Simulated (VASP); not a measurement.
Computed with r2SCAN meta-GGA, VASP's PBE PAW potentials (set 64) (plane waves; VASP 6.6.1).

Gaps are without spin-orbit coupling.

### Question
Order these relaxed crystals by band gap, smallest first: BN, P6_3mc (186); SrTe, Fm-3m (225); AlN, F-43m (216); SiO2, I-42d (122).

### Answer
SrTe, Fm-3m (225) (2.15 eV), AlN, F-43m (216) (3.94 eV), BN, P6_3mc (186) (5.72 eV), SiO2, I-42d (122) (6.54 eV)
